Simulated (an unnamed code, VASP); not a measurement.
## Re (ladder Re chain): VASP beside the unnamed code

Wanted: the spread between two codes on one cell, functional and k mesh. Of the first pair: The structure shown is the end of the unnamed-code relaxation below.

Calculated with the unnamed code; plane waves, with VASP 6.6.1 beside it; PBE.

## Step 1: Starting point

The cell holds 2 atoms: 2 Re. Cell: a = 9.000 Å, b = 7.500 Å, c = 3.193 Å, α = 90.0°, β = 90.0°, γ = 90.0°. Vacuum lies along a and b. The structure's axis is c.

## Step 2: unnamed code: relaxation, PBE

The unnamed code runs on its default PAW (the set named soft_2) files.

This run makes the geometry at which the two programs are then compared.

File input.yaml:

```yaml
crystal:
  lattice:
    - [9.0, 0.0, 0.0]
    - [0.0, 7.5, 0.0]
    - [0.0, 0.0, 2.95507]
  atoms:
    - { symbol: Re, position: [0.359737778, 0.5, 0.0] }
    - { symbol: Re, position: [0.640262222, 0.5, 0.5] }
kpoints:
  mp_grid: { grid: [1, 1, 28] }
scf:
  occupations: { method: fermi_dirac, width: 0.05 }
hamiltonian:
  xc: pbe
relax:
  cell: { fix: [a, b, alpha, beta, gamma] }
  max_steps: 60
```

Command:

```sh
dft run input.yaml --threads 4 --pin off --max-ram 8192MiB --backend cpu --events-out ev --progress --plain --runs-dir out
```

Numbers of over 12 decimals in the logs are rounded to 6 here.

What it wrote:

```text
Engine: dft, x86_64-unknown-linux-gnu
Pseudopotentials: kind: paw
Pseudopotential: Re, paw, valence charge 15, recommended cutoff 420 eV (normal), Re.paw
Functional definition: PBE
  parameter kappa = 0.804
  parameter beta = 0.066725
  exchange = pbe_x(kappa = kappa, mu = beta*pi^2/3)
  correlation = pbe_c(beta = beta)
Crystal: 2 atoms, lattice volume = 199.467 Å³
Basis set: ecut = 420 eV, 3871 PW (Γ), exchange–correlation on 128×108×40 points (8 copies of the dense FFT grid, shifted against one another)
Bands: 19, of which v1, the nominal top of the filled ones, is band 15 counted from 1 (14 counted from 0)
Symmetry: 8 space group operations
Space group: Pmma (ITA 51), of the structure as read, at distance tolerance 5.8e-5 Å
k-points: 15 of 28
Non-local potential: Re, projectors of the file, l = 0: 3, l = 1: 2, l = 2: 2, l = 3: 1
PAW form: soft (Blöchl's): semilocal exchange-correlation on the pseudo side does not see the compensation charge
PAW one-centre angular grid: Re, 590 points (default); XC on 64 Gauss nodes
Initial density: superposition of atomic densities (neutral atoms: chi_scale 0, normalization atom), corrected by the library's trained network
Initial wavefunctions: pseudopotential atomic-orbital guess
Functional: x = pbe(κ = 0.804, μ = 0.219515), c = pbe(β = 0.066725)
SCF iter   1: F=—  HF=-21724.936214 eV  |F-HF|=—  |Δ(HF+E_count)|=         —  Δρ=5.79e-3  dr2=4.46e-2  ethr=1.77e-3  ⟨swp⟩=5.8  Hψ=1300  notcnv=0
preconditioner: auto → LDOS  [metal: Δε(μ)=0.006 eV  Ē_g=2.024 eV  σ=0.050 eV  W_gap=0.03  n_scr=20 (ndim 8)  ℏωp=9.8 eV  f_vac=0.572  D(μ)=10.23/eV (n_scr^D=104)  β→1.0]
SCF iter   2: F=—  HF=-21724.945390 eV  |F-HF|=—  |Δ(HF+E_count)|=   9.18e-3  Δρ=3.02e-3  dr2=2.01e-2  ethr=1.49e-4  ⟨swp⟩=3.0  Hψ=694  notcnv=0
SCF iter   3: F=—  HF=-21724.941718 eV  |F-HF|=—  |Δ(HF+E_count)|=   3.67e-3  Δρ=1.32e-3  dr2=2.99e-3  ethr=6.70e-5  ⟨swp⟩=2.4  Hψ=486  notcnv=0
SCF iter   4: F=—  HF=-21724.941475 eV  |F-HF|=—  |Δ(HF+E_count)|=   2.43e-4  Δρ=4.37e-4  dr2=5.57e-4  ethr=9.97e-6  ⟨swp⟩=2.7  Hψ=459  notcnv=0
SCF iter   5: F=—  HF=-21724.941414 eV  |F-HF|=—  |Δ(HF+E_count)|=   6.17e-5  Δρ=1.55e-4  dr2=8.93e-5  ethr=1.86e-6  ⟨swp⟩=2.3  Hψ=382  notcnv=0
SCF iter   6: F=—  HF=-21724.941474 eV  |F-HF|=—  |Δ(HF+E_count)|=   5.98e-5  Δρ=6.11e-5  dr2=8.32e-6  ethr=2.98e-7  ⟨swp⟩=2.1  Hψ=381  notcnv=0
SCF iter   7: F=—  HF=-21724.941473 eV  |F-HF|=—  |Δ(HF+E_count)|=   4.92e-7  Δρ=1.38e-5  dr2=3.26e-7  ethr=2.77e-8  ⟨swp⟩=2.3  Hψ=413  notcnv=0
SCF iter   8: F=-21724.941474 eV  HF=-21724.941474 eV  |F-HF|=3.23e-8  |Δ(HF+E_count)|=   5.07e-7  Δρ=4.78e-6  dr2=6.35e-8  ethr=3.33e-10  ⟨swp⟩=5.0  Hψ=1019  notcnv=0
SCF 1 converged in 8 iterations: F = -21724.941474 eV  dr2 = 6.35e-8
  greatest PAW one-centre occupation: 1.000 electrons in one spin orbital (limit 2), on the Re atom at site 1 (counted from 0), in its partial waves of l = 0
relax step   1: F+E_penalty+E_count = -21724.94147363 eV  Δ(F+E_penalty+E_count) = +0.000e0 eV  max|allowed force component| = 4.597e0 eV/Å  Δτ_max = 0.0000 Å  P = -8.346 GPa  Ω = 199.467 Å³  fix = [a, b, alpha, beta, gamma]  reactions: a -9.108, b -0.251 GPa  (8 SCF iters, dr2 threshold 1.00e-7 eV, accepted)
[...]
relax step  10: F+E_penalty+E_count = -21728.54560464 eV  Δ(F+E_penalty+E_count) = -2.671e-3 eV  max|allowed force component| = 1.104e-2 eV/Å  Δτ_max = 0.0000 Å  P = -0.025 GPa  Ω = 215.509 Å³  fix = [a, b, alpha, beta, gamma]  reactions: a +0.197, b -0.257 GPa  stress off target by 1.50e-2 GPa on what of the cell is left free  SCF on the basis re-selected at this cell (its energy is not comparable with the rows above)  (7 SCF iters)
[...]
relax step  11: F+E_penalty+E_count = -21728.54560452 eV  Δ(F+E_penalty+E_count) = +1.266e-7 eV  max|allowed force component| = 1.136e-2 eV/Å  Δτ_max = 0.0003 Å  P = -0.009 GPa  Ω = 215.509 Å³  fix = [a, b, alpha, beta, gamma]  (4 SCF iters, dr2 threshold 7.62e-9 eV, rejected (line search))
[...]
relax step  12: F+E_penalty+E_count = -21728.54560642 eV  Δ(F+E_penalty+E_count) = -1.777e-6 eV  max|allowed force component| = 1.218e-4 eV/Å  Δτ_max = 0.0002 Å  P = -0.017 GPa  Ω = 215.509 Å³  fix = [a, b, alpha, beta, gamma]  reactions: a +0.209, b -0.257 GPa  (6 SCF iters, accepted)
[...]
relax step  13: F+E_penalty+E_count = -21728.54560642 eV  Δ(F+E_penalty+E_count) = +7.276e-12 eV  max|allowed force component| = 1.282e-4 eV/Å  Δτ_max = 0.0000 Å  P = -0.017 GPa  Ω = 215.509 Å³  fix = [a, b, alpha, beta, gamma]  reactions: a +0.209, b -0.257 GPa  stress off target by 4.36e-3 GPa on what of the cell is left free  SCF on the basis re-selected at this cell (its energy is not comparable with the rows above)  (5 SCF iters)
basis re-selected at this cell: Δ(F+E_penalty+E_count) = +7.276e-12 eV, ΔP = -0.000 GPa vs the last step (what re-selecting the basis moved, of the pressure what is left beyond the Pulay correction that the steps carried, after the strain that the cell walked since its last selection, with what the two solves' SCF thresholds leave and, on support functions, any second-order correction that the steps lacked; it is no  [...]
SCF converged after 5 iterations
Free energy (F): -21728.545606 eV
Harris-Foulkes:  -21728.545606 eV  (|F-HF|=1.09e-11)
Internal energy: -21728.511113 eV  (E = F + TS)
E sigma→0 (E₀):  -21728.528360 eV
Entropy (-TS):   -0.034493 eV (-17.247 meV/atom)
Fermi energy:    -0.108437 eV
--- Per-component energies (eV) ---
  E_band       = -871.539452
  E_kinetic    = 1071.775086
  E_local      = -7902.395167  (includes V_loc(G=0)·N_el)
  E_nonlocal   = 109.174647
  E_hartree    = 3368.114369
  E_xc         = -798.223614
  E_vxc        = -595.138445  (∫ρ·V_xc dr)
  E_paw        = -17321.310630  (= ΣΔE_a)
  E_vpaw       = -291.183958  (= ΣTr[D̂ρ^β])
  E_aug_tail   = -0.000150  (compensation charges beyond the density's cutoff)
  E_ewald      = -255.645655
  E_smearing   = -0.034493  (= −TS)
  E_closure    = 0.000000  (closes the sum)
  Σ components = -21728.545606   (vs F -21728.545606, Δ=0.00e0)
--- Forces (eV/Å), atoms counted from 1 ---
  atom   1  Re     0.00012816     0.00000000     0.00000000
  atom   2  Re    -0.00012816     0.00000000     0.00000000
  max |Σ_I F_I| component: 2.71e-20 eV/Å
--- Stress (GPa, compression-positive) ---
        0.209308       0.000000       0.000000
        0.000000      -0.256550       0.000000
        0.000000       0.000000      -0.004363
  P = ⅓ Tr σ = -0.0172 GPa (-0.172 kbar)
--- Relaxed structure (11 steps of the walk, 10 accepted, 2 SCFs on fresh bases) ---
  F+E_penalty+E_count = -21728.54560642 eV   max|allowed force component| = 1.282e-4 eV/Å   (the final SCF, on the basis selected at the relaxed cell)
  cell:  # Å, volume = 215.5087 Å³
    - [9.0, 0.0, 0.0]
    - [0.0, 7.5, 0.0]
    - [0.0, 0.0, 3.192721]
  atoms:
    - { symbol: Re, position: [0.413409, 0.5, 0.0] }
    - { symbol: Re, position: [0.586591, 0.5, 0.5] }
```

Wall time 6.6 s (4 threads of AMD EPYC 9R45 (Zen 5), shared host).

Reading the cycles: dr2 is the Hartree energy of the density residual (eV), the measure of convergence; HF is the Harris–Foulkes estimate of the energy, which meets the free energy F at convergence.

## Step 3: VASP: single point, PBE, cell relaxed in part, pair 1

The same cell, functional, mesh and smearing now go to VASP, with its own data sets.

Lines of VASP's logs that name or quote its potential files are left out.

File INCAR:

```
PREC     = Accurate       # precision mode
ENCUT    = 520            # plane-wave cutoff, eV
EDIFF    = 1E-7           # SCF threshold, eV
ISMEAR   = -1             # smearing method
SIGMA    = 0.05           # smearing width, eV
LREAL    = False          # projectors in reciprocal space
LASPH    = True           # aspherical terms in the spheres
NELM     = 60             # most SCF steps
ALGO     = Normal         # electronic algorithm
ISIF     = 2              # what is computed and relaxed
LWAVE    = False          # write WAVECAR
LCHARG   = False          # write CHGCAR
GGA      = PE             # functional
NBANDS   = 14             # bands
```

File POSCAR:

```
Re
1.0
    9.0000000000      0.0000000000      0.0000000000
    0.0000000000      7.5000000000      0.0000000000
    0.0000000000      0.0000000000      3.1927211560
Re
2
Direct
    0.4134086492      0.5000000000      0.0000000000
    0.5865913508      0.5000000000      0.5000000000
```

File KPOINTS:

```
regular mesh
0
Gamma
  1 1 28
```

Potentials, in the order of the species: Re (PBE family, release 64).

Command:

```sh
mpirun -np 1 vasp_std > vasp.out
```

What it wrote:

```text
[banner, memory and clock lines left out]
POSCAR found type information on POSCAR Re
 POSCAR found :  1 types and       2 ions
 LDA part: xc-table for (Slater+PW92), standard interpolation
 POSCAR, INCAR and KPOINTS ok, starting setup
 FFT: planning ... GRIDC
 FFT: planning ... GRID_SOFT
 FFT: planning ... GRID
 WAVECAR not read
 entering main loop
N       E                     dE             d eps       ncg     rms          rms(c)
DAV:   1     0.505877968705E+02    0.50588E+02   -0.43758E+03   694   0.753E+02
DAV:   2    -0.116079251027E+02   -0.62196E+02   -0.53781E+02   824   0.232E+02
DAV:   3    -0.187288644019E+02   -0.71209E+01   -0.65599E+01   816   0.567E+01
DAV:   4    -0.189968361996E+02   -0.26797E+00   -0.25585E+00   752   0.140E+01
DAV:   5    -0.190062875985E+02   -0.94514E-02   -0.93418E-02   758   0.362E+00    0.286E+01
DAV:   6    -0.177812856256E+02    0.12250E+01   -0.17048E+00   714   0.143E+01    0.132E+01
DAV:   7    -0.174976468915E+02    0.28364E+00   -0.93044E-01   762   0.144E+01    0.770E-01
DAV:   8    -0.174944962405E+02    0.31507E-02   -0.30574E-02   712   0.169E+00    0.404E-01
DAV:   9    -0.174926272622E+02    0.18690E-02   -0.36127E-03   738   0.716E-01    0.782E-02
DAV:  10    -0.174927544891E+02   -0.12723E-03   -0.46088E-04   654   0.193E-01    0.450E-02
DAV:  11    -0.174928625145E+02   -0.10803E-03   -0.16315E-04   562   0.126E-01    0.261E-02
DAV:  12    -0.174929878117E+02   -0.12530E-03   -0.70705E-05   588   0.829E-02    0.204E-02
DAV:  13    -0.174930820781E+02   -0.94266E-04   -0.34641E-05   588   0.653E-02    0.470E-03
DAV:  14    -0.174930883454E+02   -0.62673E-05   -0.53541E-06   688   0.203E-02    0.289E-03
DAV:  15    -0.174930912628E+02   -0.29175E-05   -0.63449E-07   638   0.862E-03    0.164E-03
DAV:  16    -0.174930926929E+02   -0.14301E-05   -0.35015E-07   604   0.655E-03    0.601E-04
DAV:  17    -0.174930927541E+02   -0.61221E-07   -0.15985E-08   452   0.227E-03
   1 F= -.17493093E+02 E0= -.17476008E+02  d E =-.341690E-01
```

(Continued in part 2 of 2.)

[Lines on the potential files, build, host, timing and source positions are cut from VASP's logs without a mark.]

[Logs are printed without paths, hosts, clocks, repeated set-up lines and the standing remarks that a program may print on its own settings, such as how far it seeks lower states.]

[Hosts, paths, dates, database ids (printed as entryN), source tags and the programs' standing remarks are cut or masked in the printed files.]

[VASP runs that did not converge can be left out without a line of their own.]
